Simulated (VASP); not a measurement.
Here is the system:

```yaml
crystal:
  lattice:
    - [0.00000, 3.34227, 3.34227]
    - [3.34227, 0.00000, 3.34227]
    - [3.34227, 3.34227, 0.00000]
  atoms:
    - { symbol: Sn, position: [0.00000, 0.00000, 0.00000] }
    - { symbol: Sn, position: [0.25000, 0.25000, 0.25000] }
```

Calculation: SCAN meta-GGA, VASP's PBE PAW potentials (set 64) (plane waves; VASP). Numerical set-up: 520 eV cut-off, 10×10×10 Γ-centred mesh, first-order Methfessel-Paxton smearing of 0.10 eV, potentials Sn_d.

Unless said otherwise, spin-orbit coupling is left out, though it shifts the bands of the heavy elements here.

Task: What does the run give for the energy per atom (σ→0), pressure, band gap (on the k-mesh) with the smallest direct gap where there is one?

Result: 
| Item | Value |
|---|---|
| band gap (on the k-mesh) | none (metal, semimetal or under 0.01 eV) |
| energy per atom (σ→0) | -35.871 eV/atom |
| pressure | -2.12 GPa |

The absolute energy has meaning only against runs of the same code, potentials and settings.

The compound is Sn in the diamond structure, grey tin, stable below 13 °C. This cell is one point of a volume scan, at 1.06 of the reference volume.
